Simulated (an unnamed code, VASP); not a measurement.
**One calculation of MoWSeS3 (an interface model), two programs**

```
S Mo W Se
1.0
     3.14900    0.00000    0.00000
    -1.57450    2.72711    0.00000
     0.00000    0.00000   24.52000
S Mo W Se
3 1 1 1
Direct
  0.66667 0.33333 0.31568
  0.66667 0.33333 0.44210
  0.00000 0.00000 0.55298
  0.33333 0.66667 0.37902
  0.33333 0.66667 0.61605
  0.00000 0.00000 0.68643
```

Alike in both runs: functional PBEsol; dispersion D3(BJ); k mesh 12 × 12 × 1; occupations gaussian, width 0.04 eV; no spin polarisation.

The unnamed code relaxed the structure, and its values are those at the end. VASP's run is a single point on that final structure, the one shown.

```csv
,VASP,unnamed code
version,VASP 6.6.1,unnamed code
potentials or method,"VASP PAW PBE potentials, release 64 (S, Mo_sv, W_sv, Se)","scalar-relativistic, plane waves, PAW"
plane-wave cutoff (eV),520,420
valence electrons in the cell,52,62
```

VASP gave:

| Property | Result |
| --- | --- |
| gap on the k mesh at the Fermi level (eV) | 0.91 |
| least direct gap on the mesh (eV) | 1.57 |
| rms of the force components (eV/Å) | 0.019 |

What did the unnamed code give for the same quantities?

gap on the k mesh at the Fermi level (eV): 0.90; least direct gap on the mesh (eV): 1.57; rms of the force components (eV/Å): 0.001.

The two sets of potentials don't hold the same shells in valence. The unnamed code warned: «structure_snapped_to_symmetry».

Caveats: the PAW data sets were made with another functional, which shifts forces and pressure a little (VASP); spin-orbit coupling is left out, which moves the levels of the heavy elements.

Time and hardware:

|  | unnamed code | VASP |
| --- | --- | --- |
| wall time | 56 s | not given |
| run on | 2 threads | 1 core |
| processor | Arm Neoverse V2 | Intel Xeon 6975P-C (Granite Rapids) |
| launch command | `dft run input.yaml --threads 2 --pin off --max-ram 5120MiB --backend cpu --events-out ev --progress --plain --runs-dir out` | `mpirun -np 1 vasp_std > vasp.out` |

Each time is that of a single run on a shared host, so it is rough. The unnamed code's time covers its whole relaxation, of 5 steps. The unnamed code was a development build.
